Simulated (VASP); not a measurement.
A convergence study with VASP on CoH (space group I4mm): a few settings are varied, all else stays as given below, so the limit is that of these other settings. The cell's lengths are 1 % over those of the tabulated start and one atom is moved, so it is off equilibrium.

```
CoH
1.0
    0.00000     1.86139     1.86139
    1.86139     0.00000     1.86139
    1.86139     1.86139     0.00000
Co H
1 1
Cartesian
  0.00000   0.00000   0.00000
  1.92199   1.86139   1.86139
```

Method: PBEsol GGA, VASP's PBE PAW potentials (set 64) (plane waves; VASP). The last row used: 900 eV cut-off, 14×14×14 Γ-centred mesh, first-order Methfessel-Paxton smearing of 0.10 eV, potentials Co H_h.

Energies of different potentials or hybrids have different zeros.

```tsv
setting	E (eV/atom)	pressure (GPa)	largest force (eV/Å)	moment (μB)	plane waves
ENCUT = 300, POTCAR Co H	-5.5635	-13.59	0.103	1.222	169
ENCUT = 400, POTCAR Co H	-5.5612	-12.91	0.099	1.223	259
ENCUT = 520, POTCAR Co H	-5.5619	-12.01	0.100	1.223	359
ENCUT = 700, POTCAR Co H	-5.5622	-11.91	0.100	1.222	553
ENCUT = 900, POTCAR Co H	-5.5622	-11.90	0.100	1.222	808
ENCUT = 300, POTCAR Co_pv H	-5.5559	-14.01	0.105	1.222	169
ENCUT = 400, POTCAR Co_pv H	-5.5541	-13.50	0.098	1.223	259
ENCUT = 520, POTCAR Co_pv H	-5.5564	-11.67	0.099	1.222	359
ENCUT = 700, POTCAR Co_pv H	(withheld)	(withheld)	0.099	1.222	553
ENCUT = 900, POTCAR Co_pv H	-5.5570	-11.50	0.099	1.222	808
ENCUT = 300, POTCAR Co_sv H	-4.4300	-466.84	0.066	1.237	169
ENCUT = 400, POTCAR Co_sv H	-5.5882	-21.10	0.098	1.229	259
ENCUT = 700, POTCAR Co_sv H	-5.5973	-12.63	0.098	1.230	553
ENCUT = 900, POTCAR Co_sv H	-5.5975	-12.29	0.098	1.230	808
ENCUT = 300, POTCAR Co H_s	-5.5837	-12.65	0.102	1.224	169
ENCUT = 400, POTCAR Co H_s	(withheld)	(withheld)	0.100	1.223	259
ENCUT = 520, POTCAR Co H_s	-5.5799	-11.91	0.100	1.222	359
ENCUT = 700, POTCAR Co H_s	-5.5799	-11.93	0.100	1.222	553
ENCUT = 900, POTCAR Co H_s	-5.5799	-11.91	0.100	1.222	808
ENCUT = 300, POTCAR Co H_h	-5.5327	-14.65	0.108	1.217	169
ENCUT = 400, POTCAR Co H_h	-5.5300	-13.96	0.101	1.220	259
ENCUT = 520, POTCAR Co H_h	-5.5331	-12.73	0.101	1.221	359
ENCUT = 700, POTCAR Co H_h	-5.5349	-12.24	0.101	1.222	553
ENCUT = 900, POTCAR Co H_h	-5.5355	-12.00	0.100	1.222	808
```

**Question.** What belongs in the gaps?

**Answer.** 
- ENCUT = 400, POTCAR Co H_s, E (eV/atom): -5.5803
- ENCUT = 400, POTCAR Co H_s, pressure (GPa): -12.48
- ENCUT = 700, POTCAR Co_pv H, E (eV/atom): -5.5568
- ENCUT = 700, POTCAR Co_pv H, pressure (GPa): -11.63

Left out are rungs that failed or repeat a setting and relaxations that didn't move; long series are thinned to 24 rows.

The structure comes from a computed database's CoH entry (space group no. 225); how it stands against other phases isn't given here. The cell was not relaxed at this level, it is distorted from the ideal structure. The spin order is the one that the start imposed; others were not tried in this run.
